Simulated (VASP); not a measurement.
Output of a VASP run:

### OSZICAR
```
...
   2 F= -.30153843E+02 E0= -.30153887E+02  d E =0.339794E+00
       N       E                     dE             d eps       ncg     rms          rms(c)
DAV:   1    -0.426653799948E+02   -0.20203E+01   -0.31595E+01  3051   0.563E+01    0.123E+01
DAV:   2    -0.419254729221E+02    0.73991E+00   -0.16698E+00  3002   0.964E+00    0.751E+00
DAV:   3    -0.417921680226E+02    0.13330E+00   -0.64787E-01  3818   0.749E+00    0.234E+00
DAV:   4    -0.417899533179E+02    0.22147E-02   -0.24541E-02  3500   0.127E+00    0.986E-01
DAV:   5    -0.417892586589E+02    0.69466E-03   -0.39684E-03  3629   0.357E-01    0.780E-02
DAV:   6    -0.417892347896E+02    0.23869E-04   -0.33455E-04  3999   0.167E-01    0.362E-02
DAV:   7    -0.417892389142E+02   -0.41245E-05   -0.33469E-05  3928   0.495E-02    0.664E-03
DAV:   8    -0.417892384663E+02    0.44791E-06   -0.27236E-06  2699   0.138E-02
   3 F= -.30543213E+02 E0= -.30543207E+02  d E =-.495759E-01
       N       E                     dE             d eps       ncg     rms          rms(c)
DAV:   1    -0.417819493354E+02    0.72896E-02   -0.28744E-03  3045   0.540E-01    0.116E-01
DAV:   2    -0.417818796790E+02    0.69656E-04   -0.16626E-04  3060   0.950E-02    0.670E-02
DAV:   3    -0.417818686627E+02    0.11016E-04   -0.58438E-05  3914   0.757E-02    0.197E-02
DAV:   4    -0.417818688815E+02   -0.21884E-06   -0.12390E-06  1685   0.109E-02
   4 F= -.30543250E+02 E0= -.30543244E+02  d E =-.496125E-01
       N       E                     dE             d eps       ncg     rms          rms(c)
DAV:   1    -0.417727897465E+02    0.90789E-02   -0.61973E-01  3001   0.623E+00    0.718E-01
DAV:   2    -0.417682787187E+02    0.45110E-02   -0.19006E-02  4011   0.128E+00    0.450E-01
DAV:   3    -0.417661432524E+02    0.21355E-02   -0.40911E-03  3965   0.518E-01    0.151E-01
DAV:   4    -0.417660770479E+02    0.66205E-04   -0.55769E-04  3734   0.185E-01    0.527E-02
DAV:   5    -0.417660719193E+02    0.51286E-05   -0.34575E-05  4004   0.577E-02    0.951E-03
DAV:   6    -0.417660719977E+02   -0.78409E-07   -0.26005E-06  2452   0.138E-02
   5 F= -.30544323E+02 E0= -.30544159E+02  d E =-.107350E-02
       N       E                     dE             d eps       ncg     rms          rms(c)
DAV:   1    -0.417742934012E+02   -0.82215E-02   -0.91531E-02  3002   0.240E+00    0.277E-01
DAV:   2    -0.417736271441E+02    0.66626E-03   -0.27941E-03  4018   0.494E-01    0.174E-01
DAV:   3    -0.417733113973E+02    0.31575E-03   -0.60503E-04  3957   0.198E-01    0.585E-02
DAV:   4    -0.417733005417E+02    0.10856E-04   -0.81311E-05  3815   0.716E-02    0.211E-02
DAV:   5    -0.417732992720E+02    0.12698E-05   -0.50785E-06  3194   0.232E-02    0.377E-03
DAV:   6    -0.417732992329E+02    0.39069E-07   -0.43881E-07  1657   0.605E-03
   6 F= -.30545016E+02 E0= -.30544912E+02  d E =-.176610E-02
       N       E                     dE             d eps       ncg     rms          rms(c)
DAV:   1    -0.417706135459E+02    0.26857E-02   -0.35896E-01  3002   0.471E+00    0.245E-01
DAV:   2    -0.417705953575E+02    0.18188E-04   -0.74598E-03  3957   0.777E-01    0.152E-01
DAV:   3    -0.417704049845E+02    0.19037E-03   -0.26311E-04  4182   0.139E-01    0.807E-02
DAV:   4    -0.417703749591E+02    0.30025E-04   -0.58219E-05  3818   0.586E-02    0.198E-02
DAV:   5    -0.417703747622E+02    0.19688E-06   -0.40790E-06  2705   0.202E-02
   7 F= -.30545917E+02 E0= -.30545823E+02  d E =-.901103E-03
```

### OUTCAR
```
------------------------ aborting loop because EDIFF is reached ----------------------------------------
  FORCE on cell =-STRESS in cart. coord.  units (eV):
  Direction    XX          YY          ZZ          XY          YZ          ZX
  --------------------------------------------------------------------------------------
  Total       11.2196623     11.2196623     11.2129154     -0.0000000      0.0000000      0.0000000
  in kB      299.8718232    299.8718232    299.6914973     -0.0000000      0.0000000      0.0000000
  external PRESSURE =      -0.1882855 kB  Pullay stress =     300.0000000 kB
  volume of cell :       59.95
      direct lattice vectors                 reciprocal lattice vectors
     4.369253126  0.000000000  0.000000000     0.228872068 -0.000000000  0.000000000
     0.000000000  4.369253126  0.000000000    -0.000000000  0.228872068  0.000000000
     0.000000000  0.000000000  3.140076989     0.000000000  0.000000000  0.318463529
  FREE ENERGIE OF THE ION-ELECTRON SYSTEM (eV)
  ---------------------------------------------------
  free  energy   TOTEN  =       -41.7703747622 eV

  energy  without entropy=      -41.7700923711  energy(sigma->0) =      -41.77028063
  enthalpy is  TOTEN    =       -30.5459167467 eV   P V=       11.2244580156

 reached required accuracy - stopping structural energy minimisation
```
(Selected blocks of OUTCAR.)

**POSCAR**
```
IrO2
1
    4.4194013669     0.0000000000     0.0000000000
    0.0000000000     4.4194013669     0.0000000000
    0.0000000000     0.0000000000     3.1523485888
Ir O
2 4
Direct
  0.0000000000   0.0000000000   0.0000000000
  0.5000000000   0.5000000000   0.5000000000
  0.3092374336   0.3092374336   0.0000000000
  0.8092374336   0.1907625664   0.5000000000
  0.1907625664   0.8092374336   0.5000000000
  0.6907625664   0.6907625664   0.0000000000
```

### Question
Reconstruct the remaining input files.

### Answer
One answer among several that fit: the input of the run itself, PBE GGA, plane waves, VASP's PBE PAW potentials (set 64).

### KPOINTS
```
Automatic mesh
0
Gamma
7 7 10
0 0 0
```

**INCAR**
```
SYSTEM = IrO2
PREC = Accurate
ENCUT = 620
EDIFF = 1E-6
NELM = 100
ALGO = Normal
LREAL = .FALSE.
LASPH = .TRUE.
ISMEAR = 1
SIGMA = 0.1
GGA = PE
LMAXMIX = 6
LWAVE = .FALSE.
LCHARG = .FALSE.
IBRION = 2
ISIF = 3
NSW = 40
EDIFFG = -0.02
PSTRESS = 300
```

POTCAR, in this order: Ir O (PBE.64 set). Program: vasp_std.

Energy and stress use the plane-wave basis of the starting cell.

The compound is IrO2 in the rutile structure. This run relaxes it under an external pressure of 30 GPa. Symmetry was kept, so distortions that lower it aren't found.
